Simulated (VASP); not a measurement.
Given:

```yaml
crystal:
  lattice:
    - [3.50357, 0.00000, 0.00000]
    - [0.00000, 3.50357, 0.00000]
    - [0.00000, 0.00000, 3.50357]
  atoms:
    - { symbol: Si, position: [0.00000, 0.00000, 0.00000] }
    - { symbol: Ni, position: [0.00000, 0.50000, 0.50000] }
    - { symbol: Ni, position: [0.50000, 0.00000, 0.50000] }
    - { symbol: Ni, position: [0.50000, 0.50000, 0.00000] }
```

Computed with PBE GGA, VASP's PBE PAW potentials (set 64) (plane waves; VASP). Numerical set-up: 480 eV cut-off, 12×12×12 Γ-centred mesh, first-order Methfessel-Paxton smearing of 0.10 eV, potentials Si Ni.

Each row applies one change to this cell, which was relaxed at other settings and keeps the small stress of the first row; at a fixed cut-off the stress holds a Pulay part, so it need not integrate to ΔE exactly. Stress is in GPa, positive when the cell is compressed.

```json
[
 {"change": "none", "ΔE (meV/atom)": "0.0", "σxx": "0.47", "σyy": "0.47", "σzz": "0.47", "largest shear component, with its sign (GPa)": "0.00", "largest force (eV/Å)": "0.000"},
 {"change": "isotropic strain of +0.5 %", "ΔE (meV/atom)": "1.1", "σxx": "-2.62", "σyy": "-2.62", "σzz": "-2.62", "largest shear component, with its sign (GPa)": "0.00", "largest force (eV/Å)": "0.000"},
 {"change": "isotropic strain of -0.5 %", "ΔE (meV/atom)": "2.1", "σxx": "3.80", "σyy": "3.80", "σzz": "3.80", "largest shear component, with its sign (GPa)": "0.00", "largest force (eV/Å)": "0.000"},
 {"change": "isotropic strain of +1.0 %", "ΔE (meV/atom)": "5.2", "σxx": "-5.50", "σyy": "-5.50", "σzz": "-5.50", "largest shear component, with its sign (GPa)": "0.00", "largest force (eV/Å)": "0.000"},
 {"change": "isotropic strain of -1.0 %", "ΔE (meV/atom)": "7.7", "σxx": "7.40", "σyy": "7.40", "σzz": "7.40", "largest shear component, with its sign (GPa)": "0.00", "largest force (eV/Å)": "0.000"},
 {"change": "isotropic strain of +1.5 %", "ΔE (meV/atom)": "12.2", "σxx": "-8.14", "σyy": "-8.14", "σzz": "-8.14", "largest shear component, with its sign (GPa)": "0.00", "largest force (eV/Å)": "0.000"},
 {"change": "isotropic strain of -1.5 %", "ΔE (meV/atom)": "16.9", "σxx": "11.27", "σyy": "11.27", "σzz": "11.27", "largest shear component, with its sign (GPa)": "0.00", "largest force (eV/Å)": "0.000"},
 {"change": "isotropic strain of +2.0 %", "ΔE (meV/atom)": "21.9", "σxx": "-10.58", "σyy": "-10.58", "σzz": "-10.58", "largest shear component, with its sign (GPa)": "0.00", "largest force (eV/Å)": "0.000"},
 {"change": "isotropic strain of -2.0 %", "ΔE (meV/atom)": "29.8", "σxx": "15.44", "σyy": "15.44", "σzz": "15.44", "largest shear component, with its sign (GPa)": "0.00", "largest force (eV/Å)": "0.000"},
 {"change": "isotropic strain of +2.5 %", "ΔE (meV/atom)": "34.2", "σxx": "-12.83", "σyy": "-12.83", "σzz": "-12.83", "largest shear component, with its sign (GPa)": "0.00", "largest force (eV/Å)": "0.000"},
 {"change": "isotropic strain of -2.5 %", "ΔE (meV/atom)": "46.8", "σxx": "19.93", "σyy": "19.93", "σzz": "19.93", "largest shear component, with its sign (GPa)": "0.00", "largest force (eV/Å)": "0.000"},
 {"change": "isotropic strain of +3.0 %", "ΔE (meV/atom)": "48.9", "σxx": "-14.90", "σyy": "-14.90", "σzz": "-14.90", "largest shear component, with its sign (GPa)": "0.00", "largest force (eV/Å)": "0.000"},
 {"change": "isotropic strain of -3.0 %", "ΔE (meV/atom)": "68.1", "σxx": "24.75", "σyy": "24.75", "σzz": "24.75", "largest shear component, with its sign (GPa)": "0.00", "largest force (eV/Å)": "0.000"}
]
```

Failed runs are left out, and for metals the shear rows, which the mesh's noise covers.

The compound is Ni3Si in the L1_2 structure. The run is not spin-polarised, so no magnetic state was tried.
